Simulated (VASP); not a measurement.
Given:

```
CELL_PARAMETERS angstrom
      4.55356     0.00000     0.00000
      0.00000     4.55356     0.00000
      0.00000     0.00000     2.92366
ATOMIC_POSITIONS crystal
  Ti 0.00000 0.00000 0.00000
  Ti 0.50000 0.50000 0.50000
  O  0.30400 0.30400 0.00000
  O  0.80400 0.19600 0.50000
  O  0.19600 0.80400 0.50000
  O  0.69600 0.69600 0.00000
```

Computed with LDA (Ceperley-Alder, Perdew-Zunger), VASP's LDA PAW potentials (set 64) (plane waves; VASP). Numerical set-up: 600 eV cut-off, 8×8×10 Γ-centred mesh, Gaussian smearing of 0.050 eV, potentials Ti_sv O.

Each row applies one change to this cell, which was relaxed at other settings and keeps the small stress of the first row; at a fixed cut-off the stress holds a Pulay part, so it need not integrate to ΔE exactly. Stress is in GPa, positive when the cell is compressed; gaps are those on the k-mesh, and 0.00 means metallic.

| change | ΔE (meV/atom) | σxx | σyy | σzz | largest shear component, with its sign (GPa) | largest force (eV/Å) | gap (eV) |
|---|---|---|---|---|---|---|---|
| none | 0.0 | -0.19 | -0.19 | -0.35 | 0.00 | 0.015 | 1.82 |
| biaxial strain of +0.5 % in the xy plane with the ions relaxed | 0.6 | -2.74 | -2.74 | -2.09 | 0.00 | 0.001 | 1.81 |
| biaxial strain of -0.5 % in the xy plane with the ions relaxed | 1.0 | 2.42 | 2.42 | 1.37 | 0.00 | 0.000 | 1.82 |
| biaxial strain of +1.0 % in the xy plane with the ions relaxed | … | … | … | … | … | … | … |
| biaxial strain of -1.0 % in the xy plane with the ions relaxed | 3.7 | 5.23 | 5.23 | 3.26 | 0.00 | 0.000 | 1.83 |
| biaxial strain of +1.5 % in the xy plane with the ions relaxed | … | … | … | … | … | … | … |
| biaxial strain of -1.5 % in the xy plane with the ions relaxed | 8.2 | 8.20 | 8.20 | 5.27 | 0.00 | 0.000 | 1.84 |
| biaxial strain of +2.0 % in the xy plane with the ions relaxed | 11.5 | -9.33 | -9.33 | -6.54 | 0.00 | 0.000 | 1.83 |
| biaxial strain of -2.0 % in the xy plane with the ions relaxed | 14.5 | 11.34 | 11.34 | 7.39 | 0.00 | 0.000 | 1.85 |
| biaxial strain of +2.5 % in the xy plane with the ions relaxed | 17.9 | -11.23 | -11.23 | -7.84 | 0.00 | 0.000 | 1.84 |
| biaxial strain of -2.5 % in the xy plane with the ions relaxed | 22.9 | 14.64 | 14.64 | 9.64 | 0.00 | 0.000 | 1.87 |
| biaxial strain of +3.0 % in the xy plane with the ions relaxed | 25.4 | -12.99 | -12.99 | -9.06 | 0.00 | 0.000 | 1.85 |
| biaxial strain of -3.0 % in the xy plane with the ions relaxed | 33.2 | 18.10 | 18.10 | 12.02 | 0.00 | 0.000 | 1.89 |

What belongs in the gaps?

- biaxial strain of +1.5 % in the xy plane with the ions relaxed, ΔE (meV/atom): 6.5
- biaxial strain of +1.5 % in the xy plane with the ions relaxed, σxx: -7.28
- biaxial strain of +1.5 % in the xy plane with the ions relaxed, σyy: -7.28
- biaxial strain of +1.5 % in the xy plane with the ions relaxed, σzz: -5.15
- biaxial strain of +1.5 % in the xy plane with the ions relaxed, largest shear component, with its sign (GPa): 0.00
- biaxial strain of +1.5 % in the xy plane with the ions relaxed, largest force (eV/Å): 0.001
- biaxial strain of +1.5 % in the xy plane with the ions relaxed, gap (eV): 1.82
- biaxial strain of +1.0 % in the xy plane with the ions relaxed, ΔE (meV/atom): 2.8
- biaxial strain of +1.0 % in the xy plane with the ions relaxed, σxx: -5.09
- biaxial strain of +1.0 % in the xy plane with the ions relaxed, σyy: -5.09
- biaxial strain of +1.0 % in the xy plane with the ions relaxed, σzz: -3.67
- biaxial strain of +1.0 % in the xy plane with the ions relaxed, largest shear component, with its sign (GPa): 0.00
- biaxial strain of +1.0 % in the xy plane with the ions relaxed, largest force (eV/Å): 0.001
- biaxial strain of +1.0 % in the xy plane with the ions relaxed, gap (eV): 1.81

Failed runs are left out, and for metals the shear rows, which the mesh's noise covers.

The compound is TiO2 in the rutile structure.
